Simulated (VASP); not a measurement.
All values below come from PBE GGA, VASP's PBE PAW potentials (set 64) (plane waves; VASP).

VASP ran on this input.

**KPOINTS**
```
Automatic mesh
0
gamma
4 4 4
0 0 0
```

### POSCAR
```
Zn8S5Se3
7.8534530
  0.0000000000   0.7071418736   0.7070716524
  0.7070716524   0.0000000000   0.7070716524
  0.7070716524   0.7071418736   0.0000000000
Zn S Se
8 5 3
Cart
  0.7118701082   0.7114559612   1.4093448489
  0.3538163238   1.0510505287   0.7073521500
  0.3538163238   0.0096622818   0.3532553285
  0.7067911547   1.0510505287   1.0603269809
  0.7118701082   1.0563987229   0.3583342820
  1.0558090227   0.7114559612   1.0654059344
  1.0558090227   1.0563987229   0.7022731965
  0.7067911547   0.7168041554   0.7073521500
  0.1763319939   0.1767854684   0.1767679131
  0.5303037393   0.1767854684   0.5307396584
  0.1767679131   0.5303564052   0.5303037393
  0.5303037393   0.8839273421   0.5298678201
  0.8842754846   0.8839273421   0.8838395655
  0.5303037393   0.5311688455   0.1767679131
  0.8838395655   0.5303564052   0.5303037393
  0.5303037393   0.5295439650   0.8838395655
```

INCAR:
```
# general
SYSTEM =Zn8S5Se3
PREC   =Accurate
ENCUT  =400
LREAL  =Auto
LASPH  =.TRUE.

# electronic loop
EDIFF  =1E-6
NELM   =100
ALGO   =Normal
LMAXMIX=4

# smearing
ISMEAR =0
SIGMA  =0.05

# functional
GGA    =PE

# output
LWAVE  =.TRUE.
LCHARG =.FALSE.
```

POTCAR, in this order: Zn S Se (PBE.64 set). Program: vasp_std.

The run wrote:

OUTCAR:
```
 ion  position               nearest neighbor table
   1  0.996  0.997  0.010-  11 2.38   9 2.38  10 2.38  14 2.46
   2  0.993  0.007  0.493-   9 2.36  12 2.36  14 2.45  15 2.45
   3  0.006  0.493  0.007-   9 2.36  10 2.36  16 2.45  15 2.45
   4  0.993  0.506  0.493-  10 2.36  13 2.36  14 2.45  15 2.45
   5  0.497  0.010  0.997-  11 2.38   9 2.38  12 2.38  16 2.46
   6  0.510  0.997  0.496-  11 2.38  12 2.38  13 2.38  14 2.46
   7  0.497  0.496  0.997-  11 2.38  10 2.38  13 2.38  16 2.46
   8  0.507  0.493  0.506-  12 2.36  13 2.36  16 2.45  15 2.45
   9  0.125  0.125  0.125-   3 2.36   2 2.36   1 2.38   5 2.38
  10  0.125  0.625  0.125-   4 2.36   3 2.36   7 2.38   1 2.38
  11  0.625  0.125  0.125-   5 2.38   7 2.38   6 2.38   1 2.38
  12  0.625  0.125  0.625-   8 2.36   2 2.36   6 2.38   5 2.38
  13  0.625  0.625  0.625-   4 2.36   8 2.36   7 2.38   6 2.38
  14  0.126  0.124  0.626-   4 2.45   2 2.45   1 2.46   6 2.46
  15  0.125  0.625  0.625-   3 2.45   8 2.45   2 2.45   4 2.45
  16  0.624  0.626  0.124-   3 2.45   8 2.45   7 2.46   5 2.46
  LATTYP: Found a body centered tetragonal cell.
 ALAT       =     7.8530628432
 C/A-ratio  =     1.4143540119
 Subroutine PRICEL returns:
 Original cell was already a primitive cell.
 Subroutine GETGRP returns: Found  8 space group operations
The static configuration has the point symmetry C_1h.
 The point group associated with its full space group is D_2d.
The dynamic configuration has the point symmetry C_1h.
 Subroutine INISYM returns: Found  8 space group operations
 Subroutine IBZKPT returns following result:
 Found     13 irreducible k-points:

 Following reciprocal coordinates:
            Coordinates               Weight
  0.000000  0.000000  0.000000      1.000000
  0.250000  0.000000  0.000000      8.000000
  0.500000  0.000000  0.000000      4.000000
  0.250000  0.250000  0.000000      4.000000
  0.500000  0.250000  0.000000     16.000000
 -0.250000  0.250000  0.000000      8.000000
  0.500000  0.500000  0.000000      2.000000
  0.250000  0.000000  0.250000      2.000000
  0.500000  0.000000  0.250000      8.000000
 -0.250000  0.000000  0.250000      4.000000
 -0.250000  0.500000  0.250000      2.000000
  0.500000 -0.250000  0.250000      4.000000
  0.500000  0.000000  0.500000      1.000000
   k-points           NKPTS =     13   k-points in BZ     NKDIM =     13   number of bands    NBANDS=     86
   number of dos      NEDOS =    301   number of ions     NIONS =     16
   total plane-waves  NPLWV = 157464
   dimension x,y,z NGX =    54 NGY =   54 NGZ =   54
   dimension x,y,z NGXF=   108 NGYF=  108 NGZF=  108
   ions per type =               8   5   3
   PREC   = accura    normal or accurate (medium, high low for compatibility)
   ISTART =      0    job   : 0-new  1-cont  2-samecut
   ICHARG =      2    charge: 1-file 2-atom 10-const
   ISPIN  =      1    spin polarized calculation?
   LNONCOLLINEAR =      F non collinear calculations
   LSORBIT =      F    spin-orbit coupling
   INIWAV =      1    electr: 0-lowe 1-rand  2-diag
   ENCUT  =  400.0 eV  29.40 Ry    5.42 a.u.  12.81 12.81 12.81*2*pi/ulx,y,z
   NELM   =    100;   NELMIN=  2; NELMDL= -5     # of ELM steps
   EDIFF  = 0.1E-05   stopping-criterion for ELM
   LREAL  =      T    real-space projection
   NLSPLINE    = F    spline interpolate recip. space projectors
   LMAXMIX     =    4 max onsite mixed and CHGCAR
   VOSKOWN=      0    Vosko Wilk Nusair interpolation
   EDIFFG = 0.1E-04   stopping-criterion for IOM
   NSW    =      0    number of steps for IOM
   NBLOCK =      1;   KBLOCK =      1    inner block; outer block
   IBRION =     -1    ionic relax: 0-MD 1-quasi-New 2-CG
   NFREE  =      0    steps in history (QN), initial steepest desc. (CG)
   ISIF   =      2    stress and relaxation
   ISYM   =      2    0-nonsym 1-usesym 2-fastsym
   TEIN   =    0.0    initial temperature
   TEBEG  =    0.0;   TEEND  =   0.0 temperature during run
   SMASS  =  -3.00    Nose mass-parameter (am)
...
```

OSZICAR:
```
       N       E                     dE             d eps       ncg     rms          rms(c)
DAV:   1     0.114620852534E+04    0.11462E+04   -0.55249E+04  2236   0.164E+03
DAV:   2     0.132223937759E+03   -0.10140E+04   -0.97140E+03  2236   0.416E+02
DAV:   3    -0.446161231921E+02   -0.17684E+03   -0.17173E+03  2498   0.159E+02
DAV:   4    -0.550055536846E+02   -0.10389E+02   -0.10322E+02  2546   0.389E+01
DAV:   5    -0.552114378574E+02   -0.20588E+00   -0.20544E+00  2528   0.556E+00    0.172E+01
DAV:   6    -0.521027696430E+02    0.31087E+01   -0.65704E+00  3382   0.403E+01    0.129E+01
DAV:   7    -0.522671750127E+02   -0.16441E+00   -0.79356E+00  2536   0.796E+00    0.565E+00
DAV:   8    -0.521794253940E+02    0.87750E-01   -0.61872E-01  2796   0.685E+00    0.230E+00
DAV:   9    -0.521860907898E+02   -0.66654E-02   -0.12580E-01  2832   0.407E+00    0.653E-01
DAV:  10    -0.521859533446E+02    0.13745E-03   -0.11149E-02  2668   0.175E+00    0.396E-01
DAV:  11    -0.521863762112E+02   -0.42287E-03   -0.34677E-03  2664   0.305E-01    0.250E-01
DAV:  12    -0.521869282869E+02   -0.55208E-03   -0.67916E-04  2622   0.127E-01    0.737E-02
DAV:  13    -0.521870194753E+02   -0.91188E-04   -0.29237E-04  2720   0.335E-01    0.385E-02
DAV:  14    -0.521870250603E+02   -0.55850E-05   -0.11370E-04  2636   0.109E-01    0.181E-02
DAV:  15    -0.521870319807E+02   -0.69204E-05   -0.36733E-05  2556   0.823E-02    0.112E-02
DAV:  16    -0.521870320192E+02   -0.38524E-07   -0.57900E-06  2336   0.407E-02
   1 F= -.52187032E+02 E0= -.52187032E+02  d E =-.276215E-11
```

OUTCAR:
```
------------------------ aborting loop because EDIFF is reached ----------------------------------------
  FORCE on cell =-STRESS in cart. coord.  units (eV):
  Direction    XX          YY          ZZ          XY          YZ          ZX
  --------------------------------------------------------------------------------------
  Total       -0.1788382     -0.1745290     -0.1788382     -0.0000000      0.0000000      0.0000000
  in kB       -0.8366148     -0.8164561     -0.8366148     -0.0000000      0.0000000      0.0000000
  external PRESSURE =      -0.8298952 kB  Pullay stress =       0.0000000 kB
  volume of cell :      342.49
      direct lattice vectors                 reciprocal lattice vectors
     0.000000000  5.553505469  5.552953989    -0.090042165  0.090033224  0.090042165
     5.552953989  0.000000000  5.552953989     0.090042165 -0.090033224  0.090042165
     5.552953989  5.553505469  0.000000000     0.090042165  0.090033224 -0.090042165
 POSITION                                       TOTAL-FORCE (eV/Angst)
 -----------------------------------------------------------------------------------
      5.59064      5.58739     11.06822         0.002525     -0.008974     -0.002525
      2.77868      8.25438      5.55516         0.006443      0.000671      0.006443
      2.77868      0.07588      2.77427         0.006443     -0.000671     -0.006443
      5.55075      8.25438      8.32723        -0.006443      0.000671     -0.006443
      5.59064      8.29638      2.81416         0.002525      0.008974      0.002525
      8.29175      5.58739      8.36712        -0.002525     -0.008974      0.002525
      8.29175      8.29638      5.51527        -0.002525      0.008974     -0.002525
      5.55075      5.62939      5.55516        -0.006443     -0.000671      0.006443
      1.38482      1.38838      1.38824        -0.007665      0.000000     -0.000000
      4.16472      1.38838      4.16814        -0.000000      0.000000      0.007665
      1.38824      4.16513      4.16472        -0.000000     -0.000000     -0.000000
      4.16472      6.94188      4.16129        -0.000000      0.000000     -0.007665
      6.94462      6.94188      6.94119         0.007665      0.000000     -0.000000
      4.16472      4.17151      1.38824        -0.000000     -0.007251     -0.000000
      6.94119      4.16513      4.16472        -0.000000     -0.000000     -0.000000
      4.16472      4.15875      6.94119        -0.000000      0.007251     -0.000000
 -----------------------------------------------------------------------------------
    total drift:                               -0.000020     -0.000018     -0.000020
  FREE ENERGIE OF THE ION-ELECTRON SYSTEM (eV)
  ---------------------------------------------------
  free  energy   TOTEN  =       -52.1870320192 eV

  energy  without entropy=      -52.1870320192  energy(sigma->0) =      -52.18703202
```
(Selected blocks of OUTCAR.)
